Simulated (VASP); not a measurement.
# TbS (Fm-3m) in VASP: further runs

TbS is run at these levels: LDA+U; tasks: single point.

All numbers are computed with VASP 6.6.1; they aren't measurements. Logs are shortened: lines on timing, memory, paths and dates and some standing lists are left out, and cuts for length are marked.

### Step 1. The cell of the first run

Symmetry: Fm-3m, No. 225, cubic system. Conventional cell: a = 5.516 Å, b = 5.516 Å, c = 5.516 Å, α = 90.00°, β = 90.00°, γ = 90.00°. Tb (site symmetry m-3m) has 6 S at 2.76 Å within 3.6 Å. Within 3.6 Å of S (site symmetry m-3m) lie 6 Tb at 2.76 Å.

### Step 2. Single point, LDA+U, collinear spin, zero start

The input, INCAR:

```
ALGO     = Normal         # electronic algorithm
EDIFF    = 1E-6           # SCF threshold, eV
ENCUT    = 600            # plane-wave cutoff, eV
GGA      = CA             # functional
GGA_COMPAT= False        
ISIF     = 2              # what is computed and relaxed
ISMEAR   = 0              # smearing method
ISPIN    = 2              # spin polarisation
LASPH    = True           # aspherical terms in the spheres
LCHARG   = True           # write CHGCAR
LDAU     = True           # DFT+U
LDAUJ    = 0.5 0        
LDAUL    = 3 -1           # shell
LDAUPRINT= 1            
LDAUTYPE = 1            
LDAUU    = 2 0            # U, eV
LELF     = True           # ELF
LMAXMIX  = 6              # l up to which the mixer works
LORBIT   = 11             # projections on sites
LREAL    = False          # projectors in reciprocal space
LVHAR    = True         
LWAVE    = False          # write WAVECAR
MAGMOM   = 0 0            # initial moments
NBANDS   = 24             # bands
NELM     = 200            # most SCF steps
NUPDOWN  = 0.0            # fixed moment
PREC     = Accurate       # precision mode
SIGMA    = 0.05           # smearing width, eV
```

The input, KPOINTS:

```
k-points
0
Gamma
  6 6 6
```

The input, POSCAR:

```
TbS
1.0
    0.0000000000      2.7579998500      2.7579998500
    2.7579998500      0.0000000000      2.7579998500
    2.7579998500      2.7579998500      0.0000000000
Tb S
1 1
Direct
    0.5000000000      0.5000000000      0.5000000000
    0.0000000000      0.0000000000      0.0000000000
```

Potentials or basis: VASP PAW PBE potentials, release 64 (Tb, S).

Launch:

```bash
cat potpaw_PBE.64/Tb/POTCAR potpaw_PBE.64/S/POTCAR > POTCAR
mpirun -np 1 vasp_std > vasp.out
```

OUTCAR:

```text
EDIFF = 1E-6
   ENCUT = 600
   GGA = CA
   ISIF = 2
   ISMEAR = 0
   ISPIN = 2
   LASPH = True
   LORBIT = 11
   LREAL = False
   NELM = 200
   NUPDOWN = 0.0
   PREC = Accurate

 ion  position               nearest neighbor table
   1  0.500  0.500  0.500-   2 2.76   2 2.76   2 2.76   2 2.76   2 2.76   2 2.76
   2  0.000  0.000  0.000-   1 2.76   1 2.76   1 2.76   1 2.76   1 2.76   1 2.76

  LATTYP: Found a face centered cubic cell.
 ALAT       =     5.5159997000

  Lattice vectors:

 A1 = (   0.0000000000,   2.7579998500,   2.7579998500)
 A2 = (   2.7579998500,   0.0000000000,   2.7579998500)
 A3 = (   2.7579998500,   2.7579998500,   0.0000000000)

Analysis of symmetry for initial positions (statically):
=====================================================================
 Subroutine PRICEL returns:
 Original cell was already a primitive cell.

 Routine SETGRP: Setting up the symmetry group for a
 face centered cubic supercell.

 Subroutine GETGRP returns: Found 48 space group operations
 (whereof 48 operations were pure point group operations)
 out of a pool of 48 trial point group operations.

The static configuration has the point symmetry O_h .

Analysis of symmetry for dynamics (positions and initial velocities):
=====================================================================
 Subroutine PRICEL returns:
 Original cell was already a primitive cell.

 Routine SETGRP: Setting up the symmetry group for a
 face centered cubic supercell.

 Subroutine GETGRP returns: Found 48 space group operations
 (whereof 48 operations were pure point group operations)
 out of a pool of 48 trial point group operations.

The dynamic configuration has the point symmetry O_h .

Analysis of structural, dynamic, and magnetic symmetry:
=====================================================================
 Subroutine PRICEL returns:
 Original cell was already a primitive cell.

 Routine SETGRP: Setting up the symmetry group for a
 face centered cubic supercell.

 Subroutine GETGRP returns: Found 48 space group operations
 (whereof 48 operations were pure point group operations)
 out of a pool of 48 trial point group operations.

The overall configuration has the point symmetry O_h .

 Subroutine INISYM returns: Found 48 space group operations
 (whereof 48 operations are pure point group operations),
 and found     1 'primitive' translations

----------------------------------------------------------------------------------------

                                     Primitive cell

  volume of cell :      41.9578

  direct lattice vectors                    reciprocal lattice vectors
     0.000000000  2.757999850  2.757999850    -0.181290800  0.181290800  0.181290800
     2.757999850  0.000000000  2.757999850     0.181290800 -0.181290800  0.181290800
     2.757999850  2.757999850  0.000000000     0.181290800  0.181290800 -0.181290800

  length of vectors
[... 122 lines left out ...]

  0.4113  0.0000 -0.4385 -0.0000 -0.0000  0.0000  0.0000
  0.0000  0.9771  0.0000  0.0000  0.0000  0.0000  0.0000
 -0.4385  0.0000  0.6377 -0.0000 -0.0000  0.0000 -0.0000
 -0.0000  0.0000 -0.0000  0.0716 -0.0000 -0.0000  0.0000
 -0.0000  0.0000 -0.0000 -0.0000  0.6377 -0.0000  0.4385
  0.0000  0.0000  0.0000 -0.0000 -0.0000  0.9774 -0.0000
  0.0000  0.0000 -0.0000  0.0000  0.4385 -0.0000  0.4113

spin component  2

  0.7714 -0.0000  0.2627 -0.0000  0.0000  0.0000  0.0000
 -0.0000  0.0108 -0.0000 -0.0000 -0.0000  0.0000  0.0000
  0.2627 -0.0000  0.6357 -0.0000 -0.0000 -0.0000  0.0000
 -0.0000 -0.0000 -0.0000  0.9749 -0.0000  0.0000  0.0000
  0.0000 -0.0000 -0.0000 -0.0000  0.6357  0.0000 -0.2627
  0.0000  0.0000 -0.0000  0.0000  0.0000  0.4322  0.0000
  0.0000  0.0000  0.0000  0.0000 -0.2627  0.0000  0.7714

 occupancies and eigenvectors

  o =  0.0108  v =  0.0000  0.0000  0.0000  0.0000  0.0000  0.0000  0.0000 -0.0000  1.0000  0.0000 -0.0000 -0.0000 -0.0000  0.0000      0.0000  0.0000  0.0000  0.0000  0.0000  0.0000  0.0000  0.0000  0.0000  0.0000  0.0000  0.0000  0.0000  0.0000
  o =  0.0716  v =  0.0000  0.0000 -0.0000 -0.0126  0.6123 -0.0000 -0.7905  0.0000  0.0000  0.0000  0.0000  0.0000  0.0000  0.0000      0.0000  0.0000  0.0000  0.0000  0.0000  0.0000  0.0000  0.0000  0.0000  0.0000  0.0000  0.0000  0.0000  0.0000
  o =  0.0716  v = -0.7906  0.0000 -0.6124 -0.0000 -0.0000  0.0000  0.0000  0.0000  0.0000  0.0000  0.0000  0.0000  0.0000  0.0000      0.0000  0.0000  0.0000  0.0000  0.0000  0.0000  0.0000  0.0000  0.0000  0.0000  0.0000  0.0000  0.0000  0.0000
  o =  0.0716  v =  0.0000 -0.0000  0.0000 -0.9999 -0.0077 -0.0000  0.0100  0.0000  0.0000  0.0000  0.0000  0.0000  0.0000  0.0000      0.0000  0.0000  0.0000  0.0000  0.0000  0.0000  0.0000  0.0000  0.0000  0.0000  0.0000  0.0000  0.0000  0.0000
  o =  0.4322  v =  0.0000  0.0000  0.0000  0.0000  0.0000  0.0000  0.0000  0.0014 -0.0000 -0.0018  0.0000 -0.3075 -0.9213 -0.2382      0.0000  0.0000  0.0000  0.0000  0.0000  0.0000  0.0000  0.0000  0.0000  0.0000  0.0000  0.0000  0.0000  0.0000
  o =  0.4322  v =  0.0000  0.0000  0.0000  0.0000  0.0000  0.0000  0.0000  0.0009 -0.0000 -0.0011 -0.0000  0.7283 -0.3889  0.5642      0.0000  0.0000  0.0000  0.0000  0.0000  0.0000  0.0000  0.0000  0.0000  0.0000  0.0000  0.0000  0.0000  0.0000
  o =  0.4322  v =  0.0000  0.0000  0.0000  0.0000  0.0000  0.0000  0.0000 -0.6124 -0.0000  0.7906 -0.0000  0.0003 -0.0027  0.0003      0.0000  0.0000  0.0000  0.0000  0.0000  0.0000  0.0000  0.0000  0.0000  0.0000  0.0000  0.0000  0.0000  0.0000
  o =  0.9749  v =  0.0000  0.0000  0.0000  0.0000  0.0000  0.0000  0.0000 -0.0032 -0.0000 -0.0025 -0.9250  0.2326 -0.0000 -0.3003      0.0000  0.0000  0.0000  0.0000  0.0000  0.0000  0.0000  0.0000  0.0000  0.0000  0.0000  0.0000  0.0000  0.0000
  o =  0.9749  v =  0.0000  0.0000  0.0000  0.0000  0.0000  0.0000  0.0000 -0.0056 -0.0000 -0.0044 -0.3798 -0.5665  0.0000  0.7313      0.0000  0.0000  0.0000  0.0000  0.0000  0.0000  0.0000  0.0000  0.0000  0.0000  0.0000  0.0000  0.0000  0.0000
  o =  0.9749  v =  0.0000  0.0000  0.0000  0.0000  0.0000  0.0000  0.0000  0.7905 -0.0000  0.6124 -0.0065 -0.0031  0.0000  0.0040      0.0000  0.0000  0.0000  0.0000  0.0000  0.0000  0.0000  0.0000  0.0000  0.0000  0.0000  0.0000  0.0000  0.0000
  o =  0.9771  v =  0.0000  1.0000 -0.0000 -0.0000 -0.0000  0.0000 -0.0000  0.0000  0.0000  0.0000  0.0000  0.0000  0.0000  0.0000      0.0000  0.0000  0.0000  0.0000  0.0000  0.0000  0.0000  0.0000  0.0000  0.0000  0.0000  0.0000  0.0000  0.0000
  o =  0.9774  v =  0.0000  0.0000  0.0000  0.0000 -0.0739 -0.9956 -0.0572  0.0000  0.0000  0.0000  0.0000  0.0000  0.0000  0.0000      0.0000  0.0000  0.0000  0.0000  0.0000  0.0000  0.0000  0.0000  0.0000  0.0000  0.0000  0.0000  0.0000  0.0000
  o =  0.9774  v =  0.0000 -0.0000 -0.0000 -0.0000 -0.7871  0.0935 -0.6097  0.0000  0.0000  0.0000  0.0000  0.0000  0.0000  0.0000      0.0000  0.0000  0.0000  0.0000  0.0000  0.0000  0.0000  0.0000  0.0000  0.0000  0.0000  0.0000  0.0000  0.0000
  o =  0.9774  v = -0.6124  0.0000  0.7906  0.0000  0.0000 -0.0000 -0.0000  0.0000  0.0000  0.0000  0.0000  0.0000  0.0000  0.0000      0.0000  0.0000  0.0000  0.0000  0.0000  0.0000  0.0000  0.0000  0.0000  0.0000  0.0000  0.0000  0.0000  0.0000

 number of electron      24.9999998 magnetization      -0.0000001

 Free energy of the ion-electron system (eV)
  ---------------------------------------------------
  ext. energy  EPLUGINS =         0.00000000
  ---------------------------------------------------
  free energy    TOTEN  =       -14.04701533 eV

  energy without entropy =      -14.02962962  energy(sigma->0) =      -14.03832247

 E-fermi :   5.1358     XC(G=0): -11.1708

 val. band max:        5.5022044162   @ k =   0.1667   0.1667   0.0000
 cond. band min:       5.1395165829   @ k =  -0.1667   0.1667   0.0000
 fundamental gap:     -0.3626878333
 Fermi energy:         5.6329028023

 spin component 1

 k-point     1 :       0.0000    0.0000    0.0000
  band No.  band energies     occupation
      1     -38.4023      1.00000
      2     -15.5654      1.00000
      3     -15.5654      1.00000
      4     -15.5654      1.00000
      5      -8.8764      1.00000
      6       2.5031      1.00000
[... 421 lines left out ...]
     23      16.6116      0.00000
     24      17.0813      0.00000
 Fermi energy:         5.1357808268

 spin component 2

 k-point     1 :       0.0000    0.0000    0.0000
  band No.  band energies     occupation
      1     -38.4399      1.00000
      2     -15.5837      1.00000
      3     -15.5837      1.00000
      4     -15.5837      1.00000
      5      -8.8552      1.00000
      6       2.0568      1.00000
[... 421 lines left out ...]
     23      16.6784      0.00000
     24      17.0823      0.00000

------------------------ aborting loop because EDIFF is reached ----------------------------------------

  FORCE on cell =-STRESS in cart. coord.  units (eV):
  Direction    XX          YY          ZZ          XY          YZ          ZX
  --------------------------------------------------------------------------------------
  -------------------------------------------------------------------------------------
  Total       -0.4202865     -0.4202865     -0.4202865      0.0000000      0.0000000      0.0000000
  in kB      -16.0488288    -16.0488288    -16.0488288      0.0000000      0.0000000      0.0000000
  external PRESSURE =     -16.0488288 kB  Pullay stress =       0.0000000 kB

 VOLUME and BASIS-vectors are now :
 -----------------------------------------------------------------------------
  energy-cutoff  :      600.00
  volume of cell :       41.96
      direct lattice vectors                 reciprocal lattice vectors
     0.000000000  2.757999850  2.757999850    -0.181290800  0.181290800  0.181290800
     2.757999850  0.000000000  2.757999850     0.181290800 -0.181290800  0.181290800
     2.757999850  2.757999850  0.000000000     0.181290800  0.181290800 -0.181290800

 POSITION                                       TOTAL-FORCE (eV/Angst)
 -----------------------------------------------------------------------------------
      2.75800      2.75800      2.75800        -0.000000      0.000000      0.000000
      0.00000      0.00000      0.00000         0.000000     -0.000000     -0.000000
 -----------------------------------------------------------------------------------
    total drift:                               -0.000000     -0.000000      0.000000

  FREE ENERGIE OF THE ION-ELECTRON SYSTEM (eV)
  ---------------------------------------------------
  free  energy   TOTEN  =       -14.0470153259 eV

  energy  without entropy=      -14.0296296208  energy(sigma->0) =      -14.03832247

 total charge

# of ion       s       p       d       f       tot
--------------------------------------------------
    1        2.017   5.618   0.455   8.346  16.437
    2        1.308   2.440   0.000   0.000   3.749
--------------------------------------------------
tot          3.325   8.059   0.455   8.346  20.185

 magnetization (x)

# of ion       s       p       d       f       tot
--------------------------------------------------
    1        0.000  -0.001   0.031  -0.108  -0.078
    2       -0.000   0.009   0.000   0.000   0.009
--------------------------------------------------
tot         -0.000   0.008   0.031  -0.108  -0.069
```

Run time: 63 s. Hardware: 1 thread of Intel Xeon 8481C, shared host; peak memory 0.19 GiB.

What came out:

```yaml
Free_energy: -14.0470 eV
Pressure: -1.6 GPa
Net_moment: 0.00 μB per cell
Site_moments: Tb -0.08; S +0.01 μB
Valence_electrons_inside_the_program's_atomic_spheres: Tb 16.44; S 3.75
```

Eigenvalues of the final occupation matrices:
```
    site  spin  trace                         eigenvalues
site 1 f     1   4.12  0.07 0.07 0.07 0.98 0.98 0.98 0.98
site 1 f     2   4.23  0.01 0.43 0.43 0.43 0.97 0.97 0.97
```

Caveat: the magnetic or orbital state may not be the lowest; the PAW data sets were made with another functional, which shifts forces and pressure a little; spin-orbit coupling is left out, which moves the levels of the heavy elements; the total moment is fixed, so each spin has its own Fermi level.

### Step 3. Single point, LDA+U, collinear spin

The input, INCAR:

```
ALGO = Normal
EDIFF = 1E-6
ENCUT = 600
GGA = CA
GGA_COMPAT = False
ISIF = 2
ISMEAR = 0
ISPIN = 2
LASPH = True
LCHARG = False
LDAU = True
LDAUJ = 0.5 0
LDAUL = 3 -1
LDAUPRINT = 1
LDAUTYPE = 1
LDAUU = 2 0
LMAXMIX = 6
LORBIT = 11
LREAL = False
LWAVE = False
MAGMOM = 5.38 -0.1
NBANDS = 24
NELM = 200
NUPDOWN = 4.5
PREC = Accurate
SIGMA = 0.05
```

KPOINTS is that of step 2.

POSCAR is that of step 2.

Potentials or basis: VASP PAW PBE potentials, release 64 (Tb, S).

Launch:

```bash
cat potpaw_PBE.64/Tb/POTCAR potpaw_PBE.64/S/POTCAR > POTCAR
mpirun -np 1 vasp_std > vasp.out
```

Run time: 51 s. Hardware: 1 thread of Intel Xeon 8481C, shared host; peak memory 0.19 GiB.

It converged, with:

```
Free energy                                           : -17.2007 eV
Pressure                                              : -1.1 GPa
Net moment                                            : 4.50 μB per cell
Site moments                                          : Tb +4.86; S -0.07 μB
Valence electrons inside the program's atomic spheres : Tb 16.46; S 3.74
```

Eigenvalues of the final occupation matrices:
```csv
site,spin,trace,eigenvalues
site 1 f,1,6.69,0.93 0.93 0.93 0.97 0.97 0.97 0.98
site 1 f,2,1.67,0.01 0.02 0.02 0.02 0.54 0.54 0.54
```

Caveat: the magnetic or orbital state may not be the lowest; the PAW data sets were made with another functional, which shifts forces and pressure a little; spin-orbit coupling is left out, which moves the levels of the heavy elements; the total moment is fixed, so each spin has its own Fermi level and the state may be an excited one.

### Step 4. Single point, LDA+U, collinear spin, ferromagnetic start

The input, INCAR:

```
ALGO = Normal ; EDIFF = 1E-6
ENCUT = 600 ; GGA = CA
GGA_COMPAT = F ; ISIF = 2
ISMEAR = 0 ; ISPIN = 2
LASPH = T ; LCHARG = T
LDAU = T ; LDAUJ = 0.5 0
LDAUL = 3 -1 ; LDAUPRINT = 1
LDAUTYPE = 1 ; LDAUU = 2 0
LELF = T ; LMAXMIX = 6
LORBIT = 11 ; LREAL = F
LVHAR = T ; LWAVE = F
MAGMOM = 3 0 ; NBANDS = 24
NELM = 200 ; NUPDOWN = 3.0
PREC = Accurate ; SIGMA = 0.05
```

KPOINTS is that of step 3.

POSCAR is that of step 3.

Launch:

```bash
cat potpaw_PBE.64/Tb/POTCAR potpaw_PBE.64/S/POTCAR > POTCAR
mpirun -np 1 vasp_std > vasp.out
```

It took 41 s on 1 thread of Intel Xeon 8481C, shared host; peak memory 0.19 GiB.

The run converged. Its results:

| Property | Result |
| --- | --- |
| Free energy | -15.9842 eV |
| Pressure | 0.8 GPa |
| Net moment | 3.00 μB per cell |
| Site moments | Tb +2.90; S -0.03 μB |
| Valence electrons inside the program's atomic spheres | Tb 16.51; S 3.76 |

Eigenvalues of the final occupation matrices:
| site | spin | trace | eigenvalues |
| --- | --- | --- | --- |
| site 1 f | 1 | 5.68 | 0.59 0.59 0.59 0.98 0.98 0.98 0.98 |
| site 1 f | 2 | 2.78 | 0.00 0.01 0.01 0.01 0.92 0.92 0.92 |

Caveat: the magnetic or orbital state may not be the lowest; the PAW data sets were made with another functional, which shifts forces and pressure a little; spin-orbit coupling is left out, which moves the levels of the heavy elements; the total moment is fixed, so each spin has its own Fermi level and the state may be an excited one.

### Step 5. The runs side by side

```tsv
spin	fixed moment (μB)	pressure (GPa)	moment (μB)
collinear, zero start	0.0	-1.6	0.00
collinear	4.5	-1.1	4.50
collinear, ferromagnetic start	3.0	0.8	3.00
```

Alike in all rows: task single point; level LDA+U; potentials or basis VASP PAW PBE potentials, release 64 (Tb, S); Tb f U = 2.0 eV, J = 0.5 eV; cell as given; k mesh 6 × 6 × 6; cutoff (eV) 600; smearing gaussian 0.05 eV.

Caveats: the magnetic or orbital state may not be the lowest; the PAW data sets were made with another functional, which shifts forces and pressure a little; spin-orbit coupling is left out, which moves the levels of the heavy elements; the total moment is fixed, so each spin has its own Fermi level and the state may be an excited one (at least some runs); the total moment is fixed, so each spin has its own Fermi level (at least some runs).

Absolute energies hang on the potentials; compare differences alone.
